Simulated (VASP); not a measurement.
Given:

```xyz
2
Lattice="0.0000 3.1773 3.1773 3.1773 0.0000 3.1773 3.1773 3.1773 0.0000" Properties=species:S:1:pos:R:3 pbc="T T T"
Hg     0.0000     0.0000     0.0000
Se     1.5887     1.5887     1.5887
```

Method: vdW-DF2, VASP's PBE PAW potentials (set 64) (plane waves; VASP). Numerical set-up: 520 eV cut-off, 10×10×10 Γ-centred mesh, first-order Methfessel-Paxton smearing of 0.10 eV, potentials Hg Se.

Task: Give the stress tensor in GPa (positive for a compressed cell).

Result: 
```
2.40  0.00  0.00
0.00  2.40  0.00
0.00  0.00  2.40
```
The pressure is its mean diagonal, 2.40 GPa.

The compound is HgSe in the zinc blende structure. This cell is one point of a volume scan, at 0.94 of the reference volume.
